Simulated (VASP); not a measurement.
An input for Quantum ESPRESSO's pw.x (written as the equivalent of a VASP run, and not itself run):

```
&CONTROL
  calculation = 'scf'
  pseudo_dir = './pseudo'
  outdir = './out'
  tprnfor = .true.
  tstress = .true.
/
&SYSTEM
  ibrav = 0
  nat = 2
  ntyp = 1
  ecutwfc = 72
  occupations = 'smearing'
  smearing = 'methfessel-paxton'
  degauss = 0.00735
  input_dft = 'pbe'
  vdw_corr = 'grimme-d3'
  dftd3_version = 4
  dftd3_threebody = .false.
/
&ELECTRONS
  conv_thr = 7.3e-09
  electron_maxstep = 100
/
ATOMIC_SPECIES
  Sn 118.710 Sn.upf
CELL_PARAMETERS angstrom
     0.0000000    3.2848885    3.2848885
     3.2848885    0.0000000    3.2848885
     3.2848885    3.2848885    0.0000000
ATOMIC_POSITIONS crystal
  Sn   0.0000000  0.0000000  0.0000000
  Sn   0.2500000  0.2500000  0.2500000
K_POINTS automatic
  10 10 10 0 0 0
```

Task: Translate this input to VASP (INCAR, KPOINTS, POSCAR, choice of POTCAR).

Result: One answer among several that fit: 
### POSCAR
```
Sn
1
    0.0000000000     3.2848885350     3.2848885350
    3.2848885350     0.0000000000     3.2848885350
    3.2848885350     3.2848885350     0.0000000000
Sn
2
Direct
  0.0000000000   0.0000000000   0.0000000000
  0.2500000000   0.2500000000   0.2500000000
```

### INCAR
```
# general
SYSTEM  = Sn
PREC    = Accurate
ENCUT   = 520
LREAL   = .FALSE.   # projection in real space or not
LASPH   = .TRUE.   # aspherical one-centre terms

# electronic loop
EDIFF   = 1E-7   # SCF stop (eV)
NELM    = 100   # most electronic steps
ALGO    = Normal   # blocked Davidson
LMAXMIX = 4

# smearing
ISMEAR  = 1   # Methfessel-Paxton
SIGMA   = 0.1   # width (eV)

# functional
GGA     = PE
IVDW    = 12   # D3, Becke-Johnson

# ions
ISIF    = 2   # forces and stress, cell fixed

# output
LWAVE   = .FALSE.
LCHARG  = .FALSE.
```

KPOINTS:
```
Regular mesh
0
G
10 10 10
0 0 0
```

POTCAR, in this order: Sn_d (PBE.64 set). Program: vasp_std.

The two are equivalent in intent, not identical: the potentials are each code's own (VASP's PAW set, PseudoDojo norm-conserving files in pw.x), so ENCUT and ecutwfc are chosen apart and not converted; conv_thr bounds pw.x's estimated SCF error, while EDIFF bounds the energy change between steps.

The compound is Sn in the diamond structure, grey tin, stable below 13 °C. It was relaxed first.
